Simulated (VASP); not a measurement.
Crystal: Sc7VN8.

```
CELL_PARAMETERS angstrom
-4.30620 4.30620 0.00000
-4.30620 0.00000 4.30620
0.00000 4.30620 4.30620
ATOMIC_POSITIONS crystal
Sc 0.00000 0.00000 0.00000
Sc 0.50000 0.00000 0.00000
Sc 0.00000 0.50000 0.00000
Sc 0.00000 0.00000 0.50000
Sc 0.50000 0.50000 0.00000
Sc 0.50000 0.00000 0.50000
Sc 0.00000 0.50000 0.50000
V 0.50000 0.50000 0.50000
N 0.75000 0.75000 0.75000
N 0.25000 0.75000 0.75000
N 0.75000 0.25000 0.75000
N 0.75000 0.75000 0.25000
N 0.25000 0.25000 0.75000
N 0.25000 0.75000 0.25000
N 0.75000 0.25000 0.25000
N 0.25000 0.25000 0.25000
```

The cell was built by a generator and needn't be a form met in nature.

* Program: VASP 6.6.1
* Task: relaxation of cell and atoms
* Functional: PBEsol
* Potentials or basis: VASP PAW PBE potentials, release 64 (Sc_sv, V_sv, N)
* Cutoff: 600 eV
* k mesh: 8 × 8 × 8
* Occupations: methfessel-paxton, width 0.1 eV
* Spin: no spin polarisation

At the start: pressure 19.3 GPa; volume 9.98 Å³/atom.

Task: Where does the relaxation end?

Result: Over 9 steps the energy falls by 58.1 meV/atom and the volume is 10.72 Å³/atom (+7.4 %); space group Fm-3m (No. 225, to 0.05 Å).

The path:
```csv
step,energy change (eV),largest force (eV/Å),pressure (GPa),volume (Å³)
1,0.0000,1.3506,19.34,159.70
2,0.1502,0.0184,-18.00,189.19
3,-0.8568,0.5837,-1.68,172.98
4,-0.8573,0.5975,-1.30,172.68
5,-0.9248,0.1606,-0.11,171.64
6,-0.9293,0.0067,0.34,171.28
7,-0.9293,0.0208,0.30,171.31
8,-0.9294,0.0016,-0.30,171.77
9,-0.9296,0.0087,-0.04,171.57
```

Final structure:
```cif
data_structure
_symmetry_space_group_name_H-M 'P 1'
_symmetry_Int_Tables_number 1
_cell_length_a 6.2371
_cell_length_b 6.2371
_cell_length_c 6.2371
_cell_angle_alpha 60.000
_cell_angle_beta 60.000
_cell_angle_gamma 60.000
_cell_volume 171.57
loop_
_atom_site_label
_atom_site_type_symbol
_atom_site_fract_x
_atom_site_fract_y
_atom_site_fract_z
_atom_site_occupancy
Sc1 Sc 0.00000 0.00000 0.00000 1
Sc2 Sc 0.50000 0.00000 0.00000 1
Sc3 Sc 0.00000 0.50000 0.00000 1
Sc4 Sc 0.00000 0.00000 0.50000 1
Sc5 Sc 0.50000 0.50000 0.00000 1
Sc6 Sc 0.50000 0.00000 0.50000 1
Sc7 Sc 0.00000 0.50000 0.50000 1
V1 V 0.50000 0.50000 0.50000 1
N1 N 0.75000 0.75000 0.75000 1
N2 N 0.25785 0.74215 0.74215 1
N3 N 0.74215 0.25785 0.74215 1
N4 N 0.74215 0.74215 0.25785 1
N5 N 0.25785 0.25785 0.74215 1
N6 N 0.25785 0.74215 0.25785 1
N7 N 0.74215 0.25785 0.25785 1
N8 N 0.25000 0.25000 0.25000 1
```

Caveat: the PAW data sets were made with another functional, which shifts forces and pressure a little; the run has no spin polarisation.

Timing: the PBEsol cell relaxation behind this (16 atoms in its input) took 14 min of wall time on 4 MPI ranks of Intel Xeon 6975P-C (Granite Rapids). The command was `mpirun -np 4 vasp_std > vasp.out`. The host was shared with other jobs, which can slow a run.
